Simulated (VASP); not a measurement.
All values below come from PBE GGA with spin-orbit coupling, VASP's PBE PAW potentials (set 64) (plane waves; VASP).

VASP ran on this input.

File KPOINTS:
```
Automatic mesh
0
Gamma
4 4 4
0 0 0
```

**POSCAR**
```
Al3InAs4
5.8420010
  1.0000000021   0.0000000000   0.0000000000
  0.0000000000   1.0000000021   0.0000000000
  0.0000000000   0.0000000000   1.0000000021
Al As In
3 4 1
Cartesian
  1.0000000021   1.0000000021   1.0000000021
  0.5000000010   0.5000000010   1.0000000021
  0.5000000010   1.0000000021   0.5000000010
  0.2606230659   0.2393769351   0.2393769351
  0.7393769361   0.7606230670   0.2393769351
  0.7393769361   0.2393769351   0.7606230670
  0.2606230659   0.7606230670   0.7606230670
  0.0000000000   0.5000000010   0.5000000010
```

**INCAR**
```
ALGO=Normal
EDIFF=1E-6
ENCUT=400
GGA=PE
GGA_COMPAT=F
ISMEAR=0
LASPH=T
LCHARG=F
LMAXMIX=4
LREAL=F
LSORBIT=T
LWAVE=T
MAGMOM=0 0 0 0 0 0 0 0 0 0 0 0 0 0 0 0 0 0 0 0 0 0 0 0
NELM=100
PREC=Accurate
SIGMA=0.05
SYSTEM=Al3InAs4
```

POTCAR, in this order: Al As In_d (PBE.64 set). Program: vasp_ncl.

Output of the run:

**OSZICAR**
```
       N       E                     dE             d eps       ncg     rms          rms(c)
DAV:   1     0.235598588730E+03    0.23560E+03   -0.14294E+04  1144   0.117E+03
DAV:   2    -0.538309075840E+01   -0.24098E+03   -0.23070E+03  1280   0.274E+02
DAV:   3    -0.355040777382E+02   -0.30121E+02   -0.29682E+02  1484   0.113E+02
DAV:   4    -0.367420011052E+02   -0.12379E+01   -0.12322E+01  1364   0.255E+01
DAV:   5    -0.368035791751E+02   -0.61578E-01   -0.61534E-01  1776   0.570E+00    0.710E+00
DAV:   6    -0.359572405393E+02    0.84634E+00   -0.16543E+00  1636   0.132E+01    0.422E+00
DAV:   7    -0.358588145158E+02    0.98426E-01   -0.87519E-01  1704   0.471E+00    0.141E+00
DAV:   8    -0.358568985916E+02    0.19159E-02   -0.54194E-02  1620   0.213E+00    0.101E+00
DAV:   9    -0.358586286394E+02   -0.17300E-02   -0.49339E-03  1432   0.384E-01    0.528E-01
DAV:  10    -0.358602890905E+02   -0.16605E-02   -0.19321E-03  1520   0.432E-01    0.129E-01
DAV:  11    -0.358605008076E+02   -0.21172E-03   -0.76073E-04  1600   0.292E-01    0.355E-02
DAV:  12    -0.358605617458E+02   -0.60938E-04   -0.12031E-04  1248   0.616E-02    0.276E-02
DAV:  13    -0.358605639226E+02   -0.21769E-05   -0.67138E-06  1512   0.164E-02    0.111E-02
DAV:  14    -0.358605651129E+02   -0.11903E-05   -0.26121E-06  1144   0.109E-02    0.292E-03
DAV:  15    -0.358605651200E+02   -0.71304E-08   -0.33182E-07   824   0.544E-03
   1 F= -.35860565E+02 E0= -.35860565E+02  d E =-.384789E-11  mag=    -0.0000     0.0000    -0.0000
```

**OUTCAR**
```
------------------------ aborting loop because EDIFF is reached ----------------------------------------
  FORCE on cell =-STRESS in cart. coord.  units (eV):
  Direction    XX          YY          ZZ          XY          YZ          ZX
  --------------------------------------------------------------------------------------
  Total       -0.1371352     -0.1371352     -0.1371352      0.0000000      0.0000000      0.0000000
  in kB       -1.1019825     -1.1019825     -1.1019825      0.0000000      0.0000000      0.0000000
  external PRESSURE =      -1.1019825 kB  Pullay stress =       0.0000000 kB
  volume of cell :      199.38
      direct lattice vectors                 reciprocal lattice vectors
     5.842001012  0.000000000  0.000000000     0.171174226  0.000000000  0.000000000
     0.000000000  5.842001012  0.000000000     0.000000000  0.171174226  0.000000000
     0.000000000  0.000000000  5.842001012     0.000000000  0.000000000  0.171174226
 POSITION                                       TOTAL-FORCE (eV/Angst)
 -----------------------------------------------------------------------------------
      0.00000      0.00000      0.00000         0.000000      0.000000      0.000000
      2.92100      2.92100      0.00000         0.000000      0.000000      0.000000
      2.92100      0.00000      2.92100         0.000000      0.000000      0.000000
      1.52256      1.39844      1.39844         0.002195     -0.002195     -0.002195
      4.31944      4.44356      1.39844        -0.002195      0.002195     -0.002195
      4.31944      1.39844      4.44356        -0.002195     -0.002195      0.002195
      1.52256      4.44356      4.44356         0.002195      0.002195      0.002195
      0.00000      2.92100      2.92100         0.000000      0.000000      0.000000
 -----------------------------------------------------------------------------------
    total drift:                               -0.000000     -0.000000     -0.000000
  FREE ENERGIE OF THE ION-ELECTRON SYSTEM (eV)
  ---------------------------------------------------
  free  energy   TOTEN  =       -35.8605651200 eV

  energy  without entropy=      -35.8605651200  energy(sigma->0) =      -35.86056512

 Ion:    1  E_soc:     -0.0001844

 Ion:    2  E_soc:     -0.0001844

 Ion:    3  E_soc:     -0.0001844

 Ion:    4  E_soc:     -0.0234814

 Ion:    5  E_soc:     -0.0234814

 Ion:    6  E_soc:     -0.0234814

 Ion:    7  E_soc:     -0.0234814

 Ion:    8  E_soc:     -0.0727493
```
(Selected blocks of OUTCAR.)
